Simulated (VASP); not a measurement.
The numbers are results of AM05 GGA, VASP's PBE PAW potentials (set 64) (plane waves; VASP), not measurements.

VASP ran on this input.

INCAR:
```
! general
SYSTEM   =  KBr
PREC     =  Accurate
ENCUT    =  520   ! plane-wave cut-off (eV)
LREAL    =  .FALSE.
LASPH    =  .TRUE.   ! aspherical one-centre terms

! electronic loop
EDIFF    =  1E-6
NELM     =  100
ALGO     =  Normal
LMAXMIX  =  4   ! l cut-off of mixed one-centre charges

! smearing
ISMEAR   =  0   ! Gaussian
SIGMA    =  0.05   ! width (eV)

! functional
GGA      =  AM   ! AM05

! ions
IBRION   =  2
NSW      =  60   ! most ionic steps
ISIF     =  3   ! ions, shape and volume
EDIFFG   =  -0.01   ! ionic stop

! output
LWAVE    =  .FALSE.
LCHARG   =  .FALSE.
```

**POSCAR**
```
KBr
1
    0.0000000000     3.3366723571     3.3366723571
    3.3366723571     0.0000000000     3.3366723571
    3.3366723571     3.3366723571    -0.0000000000
K Br
1 1
Direct
  0.0000000000   0.0000000000   1.0000000000
  0.5000000000   0.5000000000   0.5000000000
```

File KPOINTS:
```
Automatic mesh
0
Gamma
6 6 6
0 0 0
```

POTCAR, in this order: K_sv Br (PBE.64 set). Program: vasp_std.

Output

**OUTCAR**
```
 ion  position               nearest neighbor table
   1  0.000  0.000  0.000-
   2  0.500  0.500  0.500-
  LATTYP: Found a face centered cubic cell.
 ALAT       =     6.6733447142
 Subroutine PRICEL returns:
 Original cell was already a primitive cell.
 Subroutine GETGRP returns: Found 48 space group operations
The static configuration has the point symmetry O_h .
The dynamic configuration has the point symmetry O_h .
 Subroutine INISYM returns: Found 48 space group operations
 Subroutine IBZKPT returns following result:
 Found     16 irreducible k-points:

 Following reciprocal coordinates:
            Coordinates               Weight
  0.000000  0.000000  0.000000      1.000000
  0.166667  0.000000  0.000000      8.000000
  0.333333  0.000000  0.000000      8.000000
  0.500000  0.000000  0.000000      4.000000
  0.166667  0.166667  0.000000      6.000000
  0.333333  0.166667  0.000000     24.000000
  0.500000  0.166667  0.000000     24.000000
 -0.333333  0.166667  0.000000     24.000000
 -0.166667  0.166667  0.000000     12.000000
  0.333333  0.333333  0.000000      6.000000
  0.500000  0.333333  0.000000     24.000000
 -0.333333  0.333333  0.000000     12.000000
  0.500000  0.500000  0.000000      3.000000
  0.500000  0.333333  0.166667     24.000000
 -0.333333  0.333333  0.166667     24.000000
 -0.333333  0.500000  0.166667     12.000000
   k-points           NKPTS =     16   k-points in BZ     NKDIM =     16   number of bands    NBANDS=     12
   number of dos      NEDOS =    301   number of ions     NIONS =      2
   total plane-waves  NPLWV =  46656
   dimension x,y,z NGX =    36 NGY =   36 NGZ =   36
   dimension x,y,z NGXF=    72 NGYF=   72 NGZF=   72
   ions per type =               1   1
   PREC   = accura    normal or accurate (medium, high low for compatibility)
   ISTART =      0    job   : 0-new  1-cont  2-samecut
   ICHARG =      2    charge: 1-file 2-atom 10-const
   ISPIN  =      1    spin polarized calculation?
   LNONCOLLINEAR =      F non collinear calculations
   LSORBIT =      F    spin-orbit coupling
   INIWAV =      1    electr: 0-lowe 1-rand  2-diag
   ENCUT  =  520.0 eV  38.22 Ry    6.18 a.u.   8.77  8.77  8.77*2*pi/ulx,y,z
   NELM   =    100;   NELMIN=  2; NELMDL= -5     # of ELM steps
   EDIFF  = 0.1E-05   stopping-criterion for ELM
   LREAL  =      F    real-space projection
   NLSPLINE    = F    spline interpolate recip. space projectors
   LMAXMIX     =    4 max onsite mixed and CHGCAR
   VOSKOWN=      0    Vosko Wilk Nusair interpolation
   EDIFFG = -.1E-01   stopping-criterion for IOM
   NSW    =     60    number of steps for IOM
   NBLOCK =      1;   KBLOCK =     60    inner block; outer block
   IBRION =      2    ionic relax: 0-MD 1-quasi-New 2-CG
   NFREE  =      1    steps in history (QN), initial steepest desc. (CG)
   ISIF   =      3    stress and relaxation
   ISYM   =      2    0-nonsym 1-usesym 2-fastsym
   TEIN   =    0.0    initial temperature
   TEBEG  =    0.0;   TEEND  =   0.0 temperature during run
   SMASS  =  -3.00    Nose mass-parameter (am)
   PSTRESS=    0.0 pullay stress
   NELECT =      16.0000    total number of electrons
   EFERMI =   0.00;   METHOD = LEGACY
   ISMEAR =     0;   SIGMA  =   0.05  broadening in eV -4-tet -1-fermi 0-gaus
   IALGO  =     38    algorithm
   LDIAG  =      T    sub-space diagonalisation (order eigenvalues)
   IMIX   =      4    mixing-type and parameters
     AMIX     =   0.40;   BMIX     =  1.00
     AMIX_MAG =   1.60;   BMIX_MAG =  1.00
     AMIN     =   0.10
   GGA     = AM    functional components
   VOSKOWN =     0    Vosko Wilk Nusair interpolation
   LHFCALC =     F    Hartree Fock is set to
...
```

File OSZICAR:
```
       N       E                     dE             d eps       ncg     rms          rms(c)
DAV:   1     0.102857784928E+03    0.10286E+03   -0.69954E+03   384   0.117E+03
DAV:   2    -0.370440941308E+00   -0.10323E+03   -0.96557E+02   460   0.260E+02
DAV:   3    -0.606776988202E+01   -0.56973E+01   -0.56744E+01   496   0.603E+01
DAV:   4    -0.630534143181E+01   -0.23757E+00   -0.23724E+00   704   0.977E+00
DAV:   5    -0.630587578438E+01   -0.53435E-03   -0.53433E-03   496   0.528E-01    0.288E+00
DAV:   6    -0.612672709607E+01    0.17915E+00   -0.31113E-01   460   0.294E+00    0.211E+00
DAV:   7    -0.612050768331E+01    0.62194E-02   -0.14656E-01   472   0.224E+00    0.107E+00
DAV:   8    -0.613445771918E+01   -0.13950E-01   -0.20790E-02   468   0.116E+00    0.154E-01
DAV:   9    -0.613527062817E+01   -0.81291E-03   -0.99769E-04   496   0.211E-01    0.965E-02
DAV:  10    -0.613616550243E+01   -0.89487E-03   -0.12903E-03   420   0.248E-01    0.277E-02
DAV:  11    -0.613617526332E+01   -0.97609E-05   -0.29939E-05   576   0.332E-02    0.638E-03
DAV:  12    -0.613618559595E+01   -0.10333E-04   -0.10903E-05   420   0.256E-02    0.754E-03
DAV:  13    -0.613618736277E+01   -0.17668E-05   -0.26173E-06   476   0.108E-02    0.113E-03
DAV:  14    -0.613618768126E+01   -0.31849E-06   -0.62972E-07   376   0.591E-03
   1 F= -.61361877E+01 E0= -.61361877E+01  d E =-.613619E+01
```

### OUTCAR
```
------------------------ aborting loop because EDIFF is reached ----------------------------------------
  FORCE on cell =-STRESS in cart. coord.  units (eV):
  Direction    XX          YY          ZZ          XY          YZ          ZX
  --------------------------------------------------------------------------------------
  Total        0.0055292      0.0055292      0.0055292      0.0000000      0.0000000      0.0000000
  in kB        0.1192342      0.1192342      0.1192342      0.0000000      0.0000000      0.0000000
  external PRESSURE =       0.1192342 kB  Pullay stress =       0.0000000 kB
  volume of cell :       74.30
      direct lattice vectors                 reciprocal lattice vectors
     0.000000000  3.336672357  3.336672357    -0.149849894  0.149849894  0.149849894
     3.336672357  0.000000000  3.336672357     0.149849894 -0.149849894  0.149849894
     3.336672357  3.336672357  0.000000000     0.149849894  0.149849894 -0.149849894
  FREE ENERGIE OF THE ION-ELECTRON SYSTEM (eV)
  ---------------------------------------------------
  free  energy   TOTEN  =        -6.1361876813 eV

  energy  without entropy=       -6.1361876813  energy(sigma->0) =       -6.13618768

 reached required accuracy - stopping structural energy minimisation
```
(Selected blocks of OUTCAR.)

The compound is KBr in the rock salt structure. It was relaxed first. The start is the result of an earlier pass.
